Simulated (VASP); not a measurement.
VASP runs on TlF (space group Aem2) share one base input (PBEsol GGA, plane waves, VASP's PBE PAW potentials (set 64)) and change the settings named in each case.

File KPOINTS:
```
K-points
0
gamma
 4 7 7
```

### INCAR
```
SYSTEM = TlF
PREC = Accurate
ENCUT = 400
EDIFF = 1E-6
NELM = 100
ALGO = Normal
LREAL = .FALSE.
LASPH = .TRUE.
ISMEAR = 0
SIGMA = 0.01
GGA = PS
LMAXMIX = 4
LWAVE = .FALSE.
LCHARG = .FALSE.
ISIF = 2
```

### POSCAR
```
TlF
1
    6.4544840000     0.0000000000     0.0000000000
    0.0000000000     2.7674120000     2.7974210000
    0.0000000000    -2.7674120000     2.7974210000
Tl F
2 2
Direct
  0.2535200000   0.4701800000   0.9701800000
  0.7464800000   0.9701800000   0.4701800000
  0.6474400000   0.4478200000   0.9478200000
  0.3525600000   0.9478200000   0.4478200000
```

POTCAR, in this order: Tl_d F (PBE.64 set). Program: vasp_std.

| change | E(σ→0) (eV/atom) | pressure (GPa) | largest force (eV/Å) |
|---|---|---|---|
| base run | -3.9103 | -7.73 | 0.561 |
| EDIFF = 1E-09, ENCUT = 560, KPOINTS 6×10×10 Γ-centred mesh | -3.9056 | [?] | [?] |
| ENCUT = 240, KPOINTS 3×3×3 Γ-centred mesh | -4.0055 | -69.05 | 0.644 |
| ENCUT = 320, KPOINTS 2×2×2 Γ-centred mesh | -3.9160 | -22.12 | 0.406 |
| EDIFF = 1E-04, ENCUT = 200, SIGMA = 0.5, KPOINTS 4×4×4 Γ-centred mesh | -3.5937 | -126.78 | 0.765 |
| AEXX = 0.2, AGGAC = 0.81, AGGAX = 0.72, ALDAC = 0.19, GGA = B3, HFRCUT = -1, ISYM = 3, LHFCALC = .TRUE., PRECFOCK = Fast, KPOINTS 2×2×2 Γ-centred mesh | -4.6061 | -6.13 | 0.238 |
| AEXX = 0.25, GGA = PE, HFSCREEN = 0.2, ISYM = 3, LHFCALC = .TRUE., PRECFOCK = Fast, KPOINTS 3×3×3 Γ-centred mesh | -4.6432 | -5.84 | 0.483 |

**Question.** Fill in the missing entries.

**Answer.** 
- EDIFF = 1E-09, ENCUT = 560, KPOINTS 6×10×10 Γ-centred mesh, pressure (GPa): -3.98
- EDIFF = 1E-09, ENCUT = 560, KPOINTS 6×10×10 Γ-centred mesh, largest force (eV/Å): 0.559

Energies of different potentials or functionals have different zeros.  Unless said otherwise, spin-orbit coupling is left out, though it shifts the bands of the heavy elements here. At 400 eV the pressure can carry a Pulay error.

Left out are runs that ran out of time, are held back, or changed the cell or the kind of run, fixed moments of cells without a moment, rows past the twelfth, gaps on odd meshes, pressures of charged cells and columns that move by less than the noise.

The structure comes from a computed database's TlF entry; how it stands against other phases isn't given here. The cell was not relaxed at this level, forces remain on its atoms, its lattice was scaled by up to 2.5 %.
